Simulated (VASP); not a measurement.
These are LDA (Ceperley-Alder, Perdew-Zunger), VASP's LDA PAW potentials (set 64) (plane waves; VASP) values and carry that method's errors.

Input for VASP

**INCAR**
```
SYSTEM = Li2O
PREC = Accurate; ENCUT = 620; LREAL = .False.
LASPH = .True.
EDIFF = 1E-6; NELM = 100; ALGO = Normal
ISMEAR = 0; SIGMA = 0.05
IBRION = 2; NSW = 40; ISIF = 3
EDIFFG = -0.02; PSTRESS = 100
LWAVE = .False.; LCHARG = .False.
```

File POSCAR:
```
Li2O
1.0
  0.0000000000   2.2076522094   2.2076522094
  2.2076522094   0.0000000000   2.2076522094
  2.2076522094   2.2076522094   0.0000000000
Li O
2 1
Cartesian
  1.1038261047   1.1038261047   1.1038261047
  3.3114783141   3.3114783141   3.3114783141
  0.0000000000   0.0000000000   0.0000000000
```

KPOINTS:
```
Automatic mesh
0
Gamma
9 9 9
0 0 0
```

POTCAR, in this order: Li_sv O (LDA.64 set). Program: vasp_std.

Energy and stress use the plane-wave basis of the starting cell.

Task: What does the run give for the energy per atom (σ→0), volume per atom?

Result: 
energy per atom (σ→0): -5.230 eV/atom
volume per atom: 6.89 Å³/atom

### OSZICAR
```
...
       N       E                     dE             d eps       ncg     rms          rms(c)
DAV:   1    -0.156947149816E+02    0.58362E-02   -0.78157E-02   730   0.281E+00    0.492E-01
DAV:   2    -0.156910321120E+02    0.36829E-02   -0.22944E-02   712   0.123E+00    0.147E-01
DAV:   3    -0.156908533267E+02    0.17879E-03   -0.51375E-04   844   0.232E-01    0.869E-02
DAV:   4    -0.156907787102E+02    0.74616E-04   -0.15066E-04  1210   0.106E-01    0.104E-02
DAV:   5    -0.156907783705E+02    0.33971E-06   -0.12612E-05   788   0.378E-02    0.307E-03
DAV:   6    -0.156907785614E+02   -0.19085E-06   -0.59857E-07   454   0.968E-03
   3 F= -.14400846E+02 E0= -.14400846E+02  d E =-.136632E-01
```

The compound is Li2O in the antifluorite structure. This run relaxes it under an external pressure of 10 GPa. The F and E0 in the last line of OSZICAR therefore include the PV term (an enthalpy), while the energy per atom given above leaves it out. Symmetry was kept, so distortions that lower it aren't found.
